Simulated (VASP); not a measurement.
Method: PBE GGA, VASP's PBE PAW potentials (set 64) (plane waves; VASP).

A VASP calculation is set up with these files.

**INCAR**
```
SYSTEM = Al2O3
PREC = Accurate
ENCUT = 400
EDIFF = 1E-6
NELM = 100
ALGO = Normal
LREAL = .FALSE.
LASPH = .TRUE.
ISMEAR = 0
SIGMA = 0.01
GGA = PE
LWAVE = .FALSE.
LCHARG = .FALSE.
ISIF = 2
NEDOS = 601
LORBIT = 11
```

### KPOINTS
```
Automatic
0
G
8 8 8
0.5 0.5 0.5
```

POSCAR:
```
Al2O3
1
    2.3578280000     1.3612930000     4.2907620000
   -2.3578280000     1.3612930000     4.2907620000
    0.0000000000    -2.7225850000     4.2907620000
Al O
4 6
Direct
  0.1479000000   0.1479000000   0.1479000000
  0.8521000000   0.8521000000   0.8521000000
  0.3521000000   0.3521000000   0.3521000000
  0.6479000000   0.6479000000   0.6479000000
  0.9438600000   0.5561400000   0.2500000000
  0.0561400000   0.4438600000   0.7500000000
  0.2500000000   0.9438600000   0.5561400000
  0.7500000000   0.0561400000   0.4438600000
  0.5561400000   0.2500000000   0.9438600000
  0.4438600000   0.7500000000   0.0561400000
```

POTCAR, in this order: Al O (PBE.64 set). Program: vasp_std.

The run wrote:

**OUTCAR**
```
 ion  position               nearest neighbor table
   1  0.148  0.148  0.148-   6 1.84  10 1.84   8 1.84   7 1.95   5 1.95   9 1.95   3 2.63   2 2.77
                             2 2.77   2 2.77   3 3.19   3 3.19   3 3.19
   2  0.852  0.852  0.852-   5 1.84   9 1.84   7 1.84   8 1.95   6 1.95  10 1.95   4 2.63   1 2.77
                             1 2.77   1 2.77   4 3.19   4 3.19   4 3.19
   3  0.352  0.352  0.352-   6 1.84   8 1.84  10 1.84   9 1.95   5 1.95   7 1.95   1 2.63   4 2.77
                             4 2.77   4 2.77   1 3.19   1 3.19   1 3.19
   4  0.648  0.648  0.648-   5 1.84   7 1.84   9 1.84  10 1.95   6 1.95   8 1.95   2 2.63   3 2.77
                             3 2.77   3 2.77   2 3.19   2 3.19   2 3.19
   5  0.944  0.556  0.250-   2 1.84   4 1.84   3 1.95   1 1.95
   6  0.056  0.444  0.750-   1 1.84   3 1.84   2 1.95   4 1.95
   7  0.250  0.944  0.556-   4 1.84   2 1.84   1 1.95   3 1.95
   8  0.750  0.056  0.444-   3 1.84   1 1.84   2 1.95   4 1.95
   9  0.556  0.250  0.944-   2 1.84   4 1.84   3 1.95   1 1.95
  10  0.444  0.750  0.056-   1 1.84   3 1.84   4 1.95   2 1.95
  LATTYP: Found a trigonal (rhomboedric) cell.
 ALAT       =     5.0816444238
 COS(alpha) =     0.5694280550
 Subroutine PRICEL returns:
 Original cell was already a primitive cell.
 Subroutine GETGRP returns: Found 12 space group operations
The static configuration has the point symmetry S_6 .
 The point group associated with its full space group is D_3d.
The dynamic configuration has the point symmetry S_6 .
 Subroutine INISYM returns: Found 12 space group operations
...
```

OSZICAR:
```
       N       E                     dE             d eps       ncg     rms          rms(c)
DAV:   1     0.218684693235E+03    0.21868E+03   -0.22498E+04  3608   0.124E+03
DAV:   2    -0.718179807043E+02   -0.29050E+03   -0.28291E+03  4636   0.293E+02
DAV:   3    -0.826239706989E+02   -0.10806E+02   -0.10779E+02  4314   0.632E+01
DAV:   4    -0.827061337153E+02   -0.82163E-01   -0.82084E-01  4320   0.624E+00
DAV:   5    -0.827072343590E+02   -0.11006E-02   -0.11005E-02  4230   0.710E-01    0.175E+01
DAV:   6    -0.747069360572E+02    0.80003E+01   -0.33201E+01  4182   0.319E+01    0.613E+00
DAV:   7    -0.747066344503E+02    0.30161E-03   -0.74723E-01  4278   0.474E+00    0.329E+00
DAV:   8    -0.747227476970E+02   -0.16113E-01   -0.67811E-02  4206   0.217E+00    0.674E-01
DAV:   9    -0.747273629080E+02   -0.46152E-02   -0.16300E-02  4302   0.811E-01    0.313E-01
DAV:  10    -0.747279155015E+02   -0.55259E-03   -0.62635E-04  4266   0.170E-01    0.570E-02
DAV:  11    -0.747278861426E+02    0.29359E-04   -0.32686E-04  4278   0.105E-01    0.218E-02
DAV:  12    -0.747278873999E+02   -0.12574E-05   -0.23515E-05  4296   0.307E-02    0.447E-03
DAV:  13    -0.747278871085E+02    0.29142E-06   -0.23131E-06  2820   0.922E-03
   1 F= -.74727887E+02 E0= -.74727887E+02  d E =-.605977E-26
```

**OUTCAR**
```
------------------------ aborting loop because EDIFF is reached ----------------------------------------
  FORCE on cell =-STRESS in cart. coord.  units (eV):
  Direction    XX          YY          ZZ          XY          YZ          ZX
  --------------------------------------------------------------------------------------
  Total        4.5047193      4.5047196      3.9411376      0.0000000      0.0000003      0.0000000
  in kB       87.3431838     87.3431885     76.4157488      0.0000000      0.0000059      0.0000000
  external PRESSURE =      83.7007071 kB  Pullay stress =       0.0000000 kB
  volume of cell :       82.63
      direct lattice vectors                 reciprocal lattice vectors
     2.357828000  1.361293000  4.290762000     0.212059573  0.122432649  0.077686269
    -2.357828000  1.361293000  4.290762000    -0.212059573  0.122432649  0.077686269
     0.000000000 -2.722585000  4.290762000     0.000000000 -0.244865297  0.077686298
 POSITION                                       TOTAL-FORCE (eV/Angst)
 -----------------------------------------------------------------------------------
      0.00000      0.00000      1.90381        -0.000000      0.000000      0.013332
      0.00000      0.00000     10.96847        -0.000000     -0.000000     -0.013332
      0.00000      0.00000      4.53233        -0.000000     -0.000000     -0.013332
      0.00000      0.00000      8.33995        -0.000000      0.000000      0.013332
      0.91418      1.36129      7.50883        -0.080744     -0.000000      0.000000
     -0.91418     -1.36129      5.36345         0.080744     -0.000000      0.000000
     -1.63600      0.11105      7.50883         0.040372     -0.069926      0.000000
      1.63600     -0.11105      5.36345        -0.040372      0.069926      0.000000
      0.72183     -1.47235      7.50883         0.040372      0.069926      0.000000
     -0.72183      1.47235      5.36345        -0.040372     -0.069926      0.000000
 -----------------------------------------------------------------------------------
    total drift:                               -0.000000      0.000000     -0.000000
  FREE ENERGIE OF THE ION-ELECTRON SYSTEM (eV)
  ---------------------------------------------------
  free  energy   TOTEN  =       -74.7278871085 eV

  energy  without entropy=      -74.7278871085  energy(sigma->0) =      -74.72788711

 total charge

# of ion       s       p       d       tot
------------------------------------------
    1        0.316   0.418   0.000   0.734
    2        0.316   0.418   0.000   0.734
    3        0.316   0.418   0.000   0.734
    4        0.316   0.418   0.000   0.734
    5        1.574   3.680   0.000   5.254
    6        1.574   3.680   0.000   5.254
    7        1.574   3.680   0.000   5.254
    8        1.574   3.680   0.000   5.254
    9        1.574   3.680   0.000   5.254
   10        1.574   3.680   0.000   5.254
--------------------------------------------------
tot         10.708  23.751   0.000  34.459
```
(Selected blocks of OUTCAR.)

At this cut-off the stress carries a Pulay error, which pulls relaxed volumes low.

The structure is corundum-type Al2O3 from a computed database's entry, with the cell scaled down on purpose, so the positive pressure mostly reflects this compression; how the phase stands against other phases isn't given here. The cell was not relaxed at this level. The run is one of a series of settings (NEDOS = 601, KPOINTS 8×8×8 Γ-centred mesh shifted by (0.5, 0.5, 0.5) against the base run), some of them coarse on purpose.
